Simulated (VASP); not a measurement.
Given:

```
CELL_PARAMETERS angstrom
      4.55356     0.00000     0.00000
      0.00000     4.55356     0.00000
      0.00000     0.00000     2.92366
ATOMIC_POSITIONS crystal
  Ti 0.00000 0.00000 0.00000
  Ti 0.50000 0.50000 0.50000
  O  0.30400 0.30400 0.00000
  O  0.80400 0.19600 0.50000
  O  0.19600 0.80400 0.50000
  O  0.69600 0.69600 0.00000
```

Computed with LDA (Ceperley-Alder, Perdew-Zunger), VASP's LDA PAW potentials (set 64) (plane waves; VASP). Numerical set-up: 600 eV cut-off, 8×8×10 Γ-centred mesh, Gaussian smearing of 0.050 eV, potentials Ti_sv O.

Each row applies one change to this cell, which was relaxed at other settings and keeps the small stress of the first row; at a fixed cut-off the stress holds a Pulay part, so it need not integrate to ΔE exactly. Stress is in GPa, positive when the cell is compressed; gaps are those on the k-mesh, and 0.00 means metallic.

| change | ΔE (meV/atom) | σxx | σyy | σzz | largest shear component, with its sign (GPa) | largest force (eV/Å) | gap (eV) |
|---|---|---|---|---|---|---|---|
| none | 0.0 | -0.19 | -0.19 | -0.35 | 0.00 | 0.015 | 1.82 |
| atom 6 (O) moved by 0.020 Å along z | 0.3 | -0.17 | -0.17 | -0.33 | -0.33 | 0.178 | 1.82 |
| atom 6 (O) moved by -0.020 Å along z | 0.3 | -0.18 | -0.18 | -0.33 | 0.33 | 0.178 | 1.82 |
| atom 6 (O) moved by 0.040 Å along z | 1.2 | -0.11 | -0.11 | -0.27 | -0.65 | 0.356 | 1.82 |
| atom 6 (O) moved by -0.040 Å along z | 1.2 | -0.11 | -0.11 | -0.27 | 0.65 | 0.356 | 1.82 |
| atom 6 (O) moved by 0.070 Å along z | 3.6 | 0.07 | 0.07 | -0.12 | -1.15 | 0.630 | 1.84 |
| atom 6 (O) moved by -0.070 Å along z | 3.6 | 0.07 | 0.07 | -0.11 | 1.15 | 0.630 | 1.84 |
| atom 6 (O) moved by 0.100 Å along z | 7.4 | 0.36 | 0.36 | 0.14 | -1.67 | 0.918 | 1.85 |
| atom 6 (O) moved by -0.100 Å along z | 7.4 | 0.35 | 0.35 | 0.13 | 1.67 | 0.918 | 1.85 |
| atom 6 (O) moved by 0.140 Å along z | 14.6 | 0.88 | 0.88 | 0.60 | -2.40 | 1.331 | 1.87 |
| atom 6 (O) moved by -0.140 Å along z | 14.6 | 0.88 | 0.88 | 0.60 | 2.40 | 1.331 | 1.87 |
| atom 6 (O) moved by 0.180 Å along z | 24.3 | 1.58 | 1.58 | 1.21 | -3.18 | 1.790 | 1.88 |
| atom 6 (O) moved by -0.180 Å along z | 24.3 | 1.57 | 1.57 | 1.21 | 3.18 | 1.790 | 1.88 |

Failed runs are left out, and for metals the shear rows, which the mesh's noise covers.

The compound is TiO2 in the rutile structure.
